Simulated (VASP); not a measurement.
Crystal: TaPbO4.

```xyz
12
Lattice="-2.5948 2.6479 5.5969 2.7450 -2.6480 5.6675 2.5957 2.6489 -5.5970" Properties=species:S:1:pos:R:3 pbc="T T T"
Ta    0.1256    0.1060    0.0156
Ta    0.0648    2.5408    2.8254
Pb    2.7881    0.0064    2.8294
Pb    0.0958    0.0426    5.5644
O     1.7050   -1.4712    4.6161
O     0.8510    4.1193   -1.0485
O     1.4456    1.6982    6.6603
O     1.3171    0.9048    1.0397
O     1.0173    1.3086    3.9081
O     1.7010    1.2106   -1.7039
O     1.2213    3.6432    1.8234
O     1.4792   -0.8706    7.4582
```

The cell was built by a generator and needn't be a form met in nature.

```yaml
Program: VASP 6.6.1
Task: relaxation of cell and atoms
Functional: PBE
Potentials_or_basis: VASP PAW PBE potentials, release 64 (Ta_pv, Pb_d, O)
Cutoff: 520 eV
k_mesh: 6 × 6 × 6
Occupations: gaussian, width 0.15 eV
Spin: no spin polarisation
```

At the start: pressure 6.3 GPa; volume 13.27 Å³/atom.

Task: How do energy, volume and symmetry change on relaxing?

Result: Over 39 steps the energy falls by 74.9 meV/atom and the volume is 13.67 Å³/atom (+3.0 %); space group C2/c (No. 15, to 0.05 Å).

Step by step:
```
step  energy change (eV)  largest force (eV/Å)  pressure (GPa)  volume (Å³)
   1              0.0000                5.9725            6.33       159.30
   2              0.7446                5.3909           -5.76       171.61
   3             -0.6180                1.3906           -1.31       163.56
   4             -0.6232                1.3263           -0.97       163.27
   5             -0.6241                1.3099           -0.77       163.10
   6             -0.7291                2.0098            0.79       162.75
   7             -0.7503                1.0131            0.19       162.85
   8             -0.8367                0.7415            0.75       163.01
   9             -0.8368                0.7771            0.77       163.01
  10             -0.8684                0.3814           -0.85       164.36
  11             -0.8691                0.3162           -0.63       164.18
  12             -0.8767                0.2845            0.31       163.49
  13             -0.8768                0.2309            0.23       163.57
  14             -0.8835                0.1858            0.18       163.53
  15             -0.8841                0.2738            0.16       163.52
  16             -0.8880                0.1839           -0.17       163.74
  17             -0.8881                0.1541           -0.14       163.72
  18             -0.8906                0.1152            0.20       163.60
  19             -0.8909                0.1394            0.33       163.56
  20             -0.8930                0.0792            0.07       163.91
  21             -0.8931                0.1141           -0.02       164.00
  22             -0.8945                0.0805           -0.13       164.20
  23             -0.8946                0.1167           -0.16       164.25
  24             -0.8954                0.0727            0.07       164.16
  25             -0.8954                0.0731            0.06       164.16
  26             -0.8963                0.0502            0.04       164.20
  27             -0.8965                0.0683            0.00       164.22
  28             -0.8968                0.0834           -0.09       164.24
  29             -0.8968                0.0739           -0.09       164.24
  30             -0.8972                0.0495            0.00       164.14
  31             -0.8973                0.0549            0.01       164.11
  32             -0.8976                0.0358            0.04       164.07
  33             -0.8976                0.0444            0.07       164.06
  34             -0.8978                0.0497           -0.02       164.12
  35             -0.8979                0.0618           -0.04       164.13
  36             -0.8979                0.0907           -0.10       164.16
  37             -0.8981                0.0827           -0.09       164.15
  38             -0.8983                0.0666           -0.03       164.11
  39             -0.8985                0.0290            0.02       164.08
```

Final structure:
```
CELL_PARAMETERS angstrom
-2.67246 2.71755 5.69610
2.70014 -2.71090 5.70650
2.63671 2.67519 -5.69272
ATOMIC_POSITIONS crystal
Ta 0.99798 0.99817 0.00246
Ta 0.75203 0.25248 0.49830
Pb 0.24834 0.74944 0.49892
Pb 0.50171 0.50136 0.00163
O 0.14937 0.72979 0.05956
O 0.67016 0.08991 0.94112
O 0.91591 0.85027 0.58817
O 0.26291 0.32898 0.41340
O 0.60049 0.52032 0.44022
O 0.07873 0.16037 0.55653
O 0.83493 0.40090 0.91334
O 0.48810 0.92099 0.08668
```

Timing: the PBE cell relaxation behind this (12 atoms in its input) needed 48 min of wall time on 4 MPI ranks of Intel Xeon 6975P-C (Granite Rapids). The command was `mpirun -np 4 vasp_std > vasp.out`. The host was shared, so the time is rough.
